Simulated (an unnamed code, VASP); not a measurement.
# Al (Al(100) film of 3 layers) in two plane-wave programs, part 2 of 2

One calculation is typed for both programs; each brings its own data sets. How far apart do they land? The cell is taken from a series of runs on this material, whose earlier steps may have relaxed, scaled, displaced or heated it; both programs get it as it stands.

VASP 6.6.1 and the unnamed code.

So far: Set-up; the unnamed code: zone-centre phonons, PBE.

## 3. VASP: zone-centre phonons, PBE

Level of this step: PBE; plane waves and PAW (Al) (VASP).

The same cell, functional, mesh and smearing now go to VASP, with its own data sets.

Lines of VASP's logs that name or quote its potential files are left out.

INCAR

```
SYSTEM = Al
PREC = Accurate
ENCUT = 500
EDIFF = 1E-08
NELM = 120
ISMEAR = 1
SIGMA = 0.2
LREAL = .FALSE.
ALGO = Normal
GGA = PE
NBANDS = 10
LORBIT = 11
LWAVE = .FALSE.
LCHARG = .FALSE.
ISIF = 2
IBRION = 8
LASPH = .TRUE.
GGA_COMPAT = .FALSE.
NELMDL = -8
```

POSCAR

```
Al
1.0
    2.7508301262      0.0000000000      0.0000000000
    0.0000000000      2.7508301262      0.0000000000
    0.0000000000      0.0000000000     31.9000003000
Al
3
Direct
    0.0000000000      0.0000000000      0.1690908933
    0.5000000000      0.5000000000      0.2358934147
    0.0000000000      0.0000000000      0.3026959361
```

KPOINTS

```
Automatic mesh
0
Gamma
6 6 1
0 0 0
```

PAW data sets: Al (PBE family, release 64).

Started as:

```bash
mpirun -np 1 vasp_std
```

Numbers of over 12 decimals in the logs are rounded to 6 here.

Output:

```text
[banner, memory and clock lines left out]
running    1 mpi-ranks, on    1 nodes
 distrk:  each k-point on    1 cores,    1 groups
 distr:  one band on    1 cores,    1 groups

 POSCAR found type information on POSCAR Al
 POSCAR found :  1 types and       3 ions
 LDA part: xc-table for (Slater+PW92), standard interpolation
 POSCAR, INCAR and KPOINTS ok, starting setup
 FFT: planning ... GRIDC
 FFT: planning ... GRID_SOFT
 FFT: planning ... GRID
 WAVECAR not read
 entering main loop
       N       E                     dE             d eps       ncg     rms          rms(c)
DAV:   1     0.280337103083E+02    0.28034E+02   -0.26697E+03   200   0.533E+02
DAV:   2    -0.986607480576E+01   -0.37900E+02   -0.32577E+02   336   0.852E+01
DAV:   3    -0.107250633900E+02   -0.85899E+00   -0.82509E+00   260   0.148E+01
DAV:   4    -0.107469403780E+02   -0.21877E-01   -0.21864E-01   288   0.316E+00
DAV:   5    -0.107478034850E+02   -0.86311E-03   -0.86309E-03   288   0.569E-01
DAV:   6    -0.107478842283E+02   -0.80743E-04   -0.80743E-04   314   0.151E-01
DAV:   7    -0.107478882682E+02   -0.40399E-05   -0.40395E-05   326   0.271E-02
DAV:   8    -0.107478884119E+02   -0.14368E-06   -0.14382E-06   324   0.445E-03    0.248E+00
DAV:   9    -0.103026679338E+02    0.44522E+00   -0.14774E+00   234   0.405E+00    0.129E+00
DAV:  10    -0.102471218688E+02    0.55546E-01   -0.18487E-01   230   0.160E+00    0.506E-01
DAV:  11    -0.102364064428E+02    0.10715E-01   -0.26584E-02   262   0.775E-01    0.185E-01
DAV:  12    -0.102338639968E+02    0.25424E-02   -0.50538E-03   258   0.324E-01    0.111E-01
DAV:  13    -0.102326422329E+02    0.12218E-02   -0.79171E-04   264   0.149E-01    0.529E-02
DAV:  14    -0.102326858142E+02   -0.43581E-04   -0.11956E-03   234   0.132E-01    0.249E-02
[...]
DAV:  21    -0.102342085037E+02   -0.28910E-05   -0.10643E-07   244   0.135E-03    0.455E-04
DAV:  22    -0.102342191542E+02   -0.10650E-04   -0.74700E-07   206   0.201E-03    0.311E-04
DAV:  23    -0.102342213132E+02   -0.21590E-05   -0.35576E-08   220   0.590E-04    0.228E-04
DAV:  24    -0.102342229941E+02   -0.16809E-05   -0.14009E-08   210   0.426E-04    0.659E-05
DAV:  25    -0.102342232858E+02   -0.29167E-06   -0.20193E-09   190   0.155E-04    0.321E-05
DAV:  26    -0.102342233567E+02   -0.70895E-07   -0.60904E-10   178   0.103E-04    0.153E-05
DAV:  27    -0.102342233751E+02   -0.18372E-07   -0.12373E-10   184   0.491E-05    0.548E-06
DAV:  28    -0.102342233771E+02   -0.19896E-08    0.10409E-11   164   0.177E-05
   1 F= -.10234223E+02 E0= -.10228750E+02  d E =-.164192E-01
 Linear response reoptimize wavefunctions to high precision
DAV:   1    -0.102342233774E+02   -0.35220E-09    0.21617E-11   180   0.942E-06
DAV:   2    -0.102342233774E+02   -0.47748E-11    0.21588E-11   146   0.493E-06
 Linear response DOF=           4
 Linear response progress:
  Degree of freedom:   1/  4
       N       E                     dE             d eps       ncg     rms          rms(c)
RMM:   1    -0.359589928623E-02   -0.35959E-02   -0.24461E-03   600   0.310E-01
RMM:   2    -0.354462632132E-02    0.51273E-04   -0.10867E-04   502   0.693E-02    0.354E-02
RMM:   3    -0.351849679858E-02    0.26130E-04   -0.97233E-06   516   0.220E-02    0.218E-02
RMM:   4    -0.352605915615E-02   -0.75624E-05   -0.72723E-06   529   0.186E-02    0.152E-03
RMM:   5    -0.352736206178E-02   -0.13029E-05   -0.36616E-07   567   0.399E-03    0.901E-04
RMM:   6    -0.352735501444E-02    0.70473E-08   -0.36434E-08   551   0.109E-03    0.265E-04
 first order change of Fermi-energy   0.27269E-02
 force on displaced ion       1 direction 1 :  -0.609   0.000   0.004
 Linear response progress:
  Degree of freedom:   2/  4
       N       E                     dE             d eps       ncg     rms          rms(c)
RMM:   1    -0.194355766787E-01   -0.19436E-01    0.27947E-02   459   0.675E-01
RMM:   2    -0.188794692540E-01    0.55611E-03   -0.81314E-04   326   0.186E-01    0.500E-02
RMM:   3    -0.189109035289E-01   -0.31434E-04   -0.31613E-04   375   0.788E-02    0.237E-02
RMM:   4    -0.189286456737E-01   -0.17742E-04   -0.27169E-05   377   0.274E-02    0.181E-02
RMM:   5    -0.189235826427E-01    0.50630E-05   -0.12874E-05   365   0.135E-02    0.801E-03
RMM:   6    -0.189307786316E-01   -0.71960E-05   -0.17219E-06   362   0.792E-03    0.229E-03
RMM:   7    -0.189292375953E-01    0.15410E-05   -0.22852E-07   371   0.298E-03    0.630E-04
RMM:   8    -0.189295687602E-01   -0.33116E-06   -0.31794E-08   388   0.894E-04    0.411E-04
RMM:   9    -0.189313115675E-01   -0.17428E-05   -0.24637E-08   373   0.527E-04    0.128E-04
RMM:  10    -0.189320882237E-01   -0.77666E-06   -0.96327E-09   386   0.272E-04    0.988E-05
RMM:  11    -0.189336632169E-01   -0.15750E-05   -0.56874E-08   372   0.516E-04    0.532E-05
RMM:  12    -0.189337250246E-01   -0.61808E-07   -0.76205E-09   395   0.184E-04    0.343E-05
RMM:  13    -0.189338556437E-01   -0.13062E-06   -0.10422E-08   384   0.183E-04    0.184E-05
RMM:  14    -0.189338434257E-01    0.12218E-07   -0.14724E-08   393   0.101E-04    0.974E-06
RMM:  15    -0.189338407828E-01    0.26430E-08   -0.14048E-08   388   0.954E-05    0.665E-06
 first order change of Fermi-energy  -0.91637E-01
 force on displaced ion       1 direction 3 :  -0.000  -0.000  -2.110
 Linear response progress:
  Degree of freedom:   3/  4
       N       E                     dE             d eps       ncg     rms          rms(c)
RMM:   1    -0.412887554386E-02   -0.41289E-02   -0.38186E-03   606   0.321E-01
RMM:   2    -0.382288759814E-02    0.30599E-03   -0.57176E-05   509   0.490E-02    0.331E-02
RMM:   3    -0.383143029402E-02   -0.85427E-05   -0.26503E-06   518   0.171E-02    0.209E-02
RMM:   4    -0.388155097145E-02   -0.50121E-04   -0.46316E-06   541   0.168E-02    0.156E-03
RMM:   5    -0.388091067705E-02    0.64029E-06   -0.17306E-07   559   0.308E-03    0.786E-04
RMM:   6    -0.387943313819E-02    0.14775E-05   -0.42137E-09   547   0.108E-03    0.223E-04
RMM:   7    -0.387950070231E-02   -0.67564E-07    0.84130E-09   576   0.322E-04    0.118E-04
RMM:   8    -0.387966441636E-02   -0.16371E-06    0.87489E-10   570   0.101E-04    0.306E-05
RMM:   9    -0.387967584876E-02   -0.11432E-07    0.29288E-09   594   0.369E-05    0.917E-06
RMM:  10    -0.387967188401E-02    0.39648E-08   -0.57085E-10   578   0.160E-05    0.158E-06
 first order change of Fermi-energy  -0.11271E-01
 force on displaced ion       2 direction 1 :  -1.744   0.000  -0.000
 Linear response progress:
  Degree of freedom:   4/  4
       N       E                     dE             d eps       ncg     rms          rms(c)
RMM:   1    -0.208318971685E-01   -0.20832E-01    0.11164E-01   391   0.817E-01
RMM:   2    -0.203364248014E-01    0.49547E-03   -0.11864E-03   320   0.202E-01    0.796E-02
RMM:   3    -0.205497282158E-01   -0.21330E-03   -0.11293E-03   395   0.120E-01    0.675E-02
RMM:   4    -0.197735756546E-01    0.77615E-03   -0.90081E-05   387   0.386E-02    0.197E-02
RMM:   5    -0.197950350550E-01   -0.21459E-04   -0.29029E-05   344   0.213E-02    0.843E-03
RMM:   6    -0.197953359615E-01   -0.30091E-06   -0.14646E-06   339   0.876E-03    0.124E-03
RMM:   7    -0.197952000720E-01    0.13589E-06   -0.14670E-07   365   0.239E-03    0.738E-04
RMM:   8    -0.197949827894E-01    0.21728E-06   -0.25824E-08   361   0.668E-04    0.347E-04
RMM:   9    -0.197950814959E-01   -0.98706E-07   -0.65019E-08   380   0.668E-04    0.255E-04
RMM:  10    -0.197951932018E-01   -0.11171E-06   -0.38241E-08   383   0.444E-04    0.219E-04
RMM:  11    -0.197952697488E-01   -0.76547E-07   -0.91138E-08   364   0.601E-04    0.122E-04
RMM:  12    -0.197950211083E-01    0.24864E-06   -0.12707E-08   388   0.228E-04    0.984E-05
RMM:  13    -0.197950473685E-01   -0.26260E-07   -0.94709E-09   395   0.923E-05    0.664E-05
RMM:  14    -0.197951152592E-01   -0.67891E-07   -0.12304E-08   375   0.817E-05    0.832E-06
RMM:  15    -0.197951404331E-01   -0.25174E-07   -0.77668E-09   391   0.493E-05    0.213E-05
RMM:  16    -0.197951228543E-01    0.17579E-07    0.43503E-09   384   0.362E-05    0.474E-06
RMM:  17    -0.197951233548E-01   -0.50054E-09   -0.27318E-09   348   0.242E-05    0.511E-06
 first order change of Fermi-energy  -0.90198E-05
 force on displaced ion       2 direction 3 :   0.000  -0.000  -3.823
 Linear response finished
```

Hardware: 1 MPI rank of AMD EPYC 7R43 (Zen 3), shared host.

OUTCAR, selected parts (step 3):

```text
ion  position               nearest neighbor table
   1  0.000  0.000  0.169-   2 2.89   2 2.89   2 2.89   2 2.89
   2  0.500  0.500  0.236-   1 2.89   3 2.89   1 2.89   3 2.89   1 2.89   3 2.89   1 2.89   3 2.89

  LATTYP: Found a simple tetragonal cell.
 ALAT       =     2.7508301262
 C/A-ratio  =    11.5964995425

 Subroutine GETGRP returns: Found 16 space group operations
 (whereof  8 operations were pure point group operations)

The static configuration has the point symmetry C_4v.
 The point group associated with its full space group is D_4h.

 Found     10 irreducible k-points:

   k-points           NKPTS =     10   k-points in BZ     NKDIM =     10   number of bands    NBANDS=     10

   dimension x,y,z NGX =    20 NGY =   20 NGZ =  240
   dimension x,y,z NGXF=    40 NGYF=   40 NGZF=  480

   ENCUT  =  500.0 eV  36.75 Ry    6.06 a.u.   5.02  5.02 58.16*2*pi/ulx,y,z

   NELECT =       9.0000    total number of electrons

 k-points in reciprocal lattice and weights: Automatic mesh
   0.00000000  0.00000000  0.00000000       0.028
   0.16666667  0.00000000  0.00000000       0.111
   0.33333333  0.00000000  0.00000000       0.111
   0.50000000  0.00000000  0.00000000       0.056
   0.16666667  0.16666667  0.00000000       0.111
   0.33333333  0.16666667  0.00000000       0.222
   0.50000000  0.16666667  0.00000000       0.111
   0.33333333  0.33333333  0.00000000       0.111
   0.50000000  0.33333333  0.00000000       0.111
   0.50000000  0.50000000  0.00000000       0.028

 average (electrostatic) potential at core
       1 -82.2812       2 -82.2035       3 -82.2812

  Total        0.4583426      0.4583426     -0.1709664      0.0000000      0.0000000      0.0000000
  in kB        3.0421637      3.0421637     -1.1347579      0.0000000      0.0000000      0.0000000
  external PRESSURE =       1.6498565 kB  Pullay stress =       0.0000000 kB

  energy-cutoff  :      500.00
  volume of cell :      241.39
      direct lattice vectors                 reciprocal lattice vectors
     2.750830126  0.000000000  0.000000000     0.363526628  0.000000000  0.000000000
     0.000000000  2.750830126  0.000000000     0.000000000  0.363526628  0.000000000
     0.000000000  0.000000000 31.900000300     0.000000000  0.000000000  0.031347962

 POSITION                                       TOTAL-FORCE (eV/Angst)
 -----------------------------------------------------------------------------------
      0.00000      0.00000      5.39400         0.000000      0.000000      0.039580
      1.37542      1.37542      7.52500         0.000000     -0.000000     -0.000000
      0.00000      0.00000      9.65600         0.000000      0.000000     -0.039580
 -----------------------------------------------------------------------------------
    total drift:                               -0.000000      0.000000     -0.000019

 Eigenvectors and eigenvalues of the dynamical matrix
 ----------------------------------------------------

   1 f  =    7.207409 THz    45.285484 2PiTHz  240.413272 cm-1    29.807433 meV
             X         Y         Z           dx          dy          dz
      0.000000  0.000000  5.394000     0.000000   -0.000000    0.408269
      1.375415  1.375415  7.525000    -0.000000    0.000000   -0.816476
      0.000000  0.000000  9.656000     0.000000   -0.000000    0.408269

   2 f  =    4.870086 THz    30.599656 2PiTHz  162.448598 cm-1    20.141050 meV
             X         Y         Z           dx          dy          dz
      0.000000  0.000000  5.394000    -0.392305    0.114287   -0.000000
      1.375415  1.375415  7.525000     0.783559   -0.228268    0.000000
      0.000000  0.000000  9.656000    -0.392305    0.114287    0.000000

   3 f  =    4.870086 THz    30.599656 2PiTHz  162.448598 cm-1    20.141050 meV
             X         Y         Z           dx          dy          dz
      0.000000  0.000000  5.394000     0.114287    0.392305    0.000000
      1.375415  1.375415  7.525000    -0.228268   -0.783559    0.000000
      0.000000  0.000000  9.656000     0.114287    0.392305    0.000000

   4 f  =    4.571884 THz    28.725997 2PiTHz  152.501649 cm-1    18.907786 meV
             X         Y         Z           dx          dy          dz
      0.000000  0.000000  5.394000    -0.000000    0.000000    0.707107
      1.375415  1.375415  7.525000     0.000000   -0.000000   -0.000000
      0.000000  0.000000  9.656000    -0.000000    0.000000   -0.707107

   5 f  =    1.763269 THz    11.078944 2PiTHz   58.816314 cm-1     7.292290 meV
             X         Y         Z           dx          dy          dz
      0.000000  0.000000  5.394000     0.629093   -0.322866    0.000000
      1.375415  1.375415  7.525000     0.000000   -0.000000   -0.000000
      0.000000  0.000000  9.656000    -0.629093    0.322866   -0.000000

   6 f  =    1.763269 THz    11.078944 2PiTHz   58.816314 cm-1     7.292290 meV
             X         Y         Z           dx          dy          dz
      0.000000  0.000000  5.394000    -0.322866   -0.629093    0.000000
      1.375415  1.375415  7.525000    -0.000000   -0.000000    0.000000
      0.000000  0.000000  9.656000     0.322866    0.629093    0.000000

   7 f/i=    0.000256 THz     0.001608 2PiTHz    0.008535 cm-1     0.001058 meV
             X         Y         Z           dx          dy          dz
      0.000000  0.000000  5.394000     0.000000    0.000000    0.577336
      1.375415  1.375415  7.525000     0.000000    0.000000    0.577379
      0.000000  0.000000  9.656000     0.000000    0.000000    0.577336

   8 f/i=    0.003075 THz     0.019320 2PiTHz    0.102566 cm-1     0.012717 meV
             X         Y         Z           dx          dy          dz
      0.000000  0.000000  5.394000     0.454359    0.355799   -0.000000
      1.375415  1.375415  7.525000     0.454968    0.356276   -0.000000
      0.000000  0.000000  9.656000     0.454359    0.355799   -0.000000

   9 f/i=    0.003075 THz     0.019320 2PiTHz    0.102566 cm-1     0.012717 meV
             X         Y         Z           dx          dy          dz
      0.000000  0.000000  5.394000     0.355799   -0.454359    0.000000
      1.375415  1.375415  7.525000     0.356276   -0.454968    0.000000
      0.000000  0.000000  9.656000     0.355799   -0.454359    0.000000

 ELASTIC MODULI CONTR FROM IONIC RELAXATION (kBar)
 Direction    XX          YY          ZZ          XY          YZ          ZX
 --------------------------------------------------------------------------------
 XX         -55.3780    -55.3780    -88.4359      0.0000      0.0000     -0.0000
 YY         -55.3780    -55.3780    -88.4359      0.0000      0.0000     -0.0000
 ZZ         -88.4359    -88.4359   -141.2275      0.0000      0.0000     -0.0000
 XY           0.0000      0.0000      0.0000      0.0000      0.0000      0.0000
 YZ           0.0000      0.0000      0.0000      0.0000    -10.6383      0.0000
 ZX          -0.0000     -0.0000     -0.0000      0.0000      0.0000    -19.0095
 --------------------------------------------------------------------------------
```

## 4. Side by side

Known differences besides the potentials themselves: the unnamed code cuts the interaction across the vacuum, VASP repeats the sheet without a dipole correction; VASP's run holds the zone centre alone; the cutoff is 420 eV in the unnamed code and 500 eV in VASP. Total energies have different zeros and are not compared.

Compared:

| quantity | unnamed code | VASP | difference |
| --- | --- | --- | --- |
| optical mode 1 to 2 (imaginary, printed as negative) (cm⁻¹) | -43.7 | 58.8 | -102.5 |
| optical mode 3 (cm⁻¹) | 152.8 | 152.5 | +0.22 % |
| optical mode 4 to 5 (cm⁻¹) | 162.4 | 162.4 | -0.05 % |
| optical mode 6 (cm⁻¹) | 240.2 | 240.4 | -0.11 % |

Modes are paired by rising frequency, not by their patterns, so a pair may set unlike modes beside each other; they are those without the splitting of longitudinal modes. Where the cell holds vacuum, a pressure given here is an average over it and none of the material.

## 5. Summary of results

- r.m.s. difference of the optical zone-centre modes, each program's sorted by frequency (zone-centre phonons, PBE): 59 cm⁻¹

**Reading.** The r.m.s. difference of the optical zone-centre modes, each program's sorted by frequency is 59 cm⁻¹ (zone-centre phonons, PBE). What causes the difference of the zone-centre phonons, PBE pair stays open here. How closely two codes agree says nothing of how well the functional describes the real material.

[Lines on the potential files, build, host, timing and source positions are cut from VASP's logs without a mark.]

[Logs are printed without paths, hosts, clocks, repeated set-up lines and the standing remarks that a program may print on its own settings, such as how far it seeks lower states.]

[Hosts, paths, dates, database ids (printed as entryN), source tags and the programs' standing remarks are cut or masked in the printed files.]

[VASP runs that did not converge can be left out without a line of their own.]
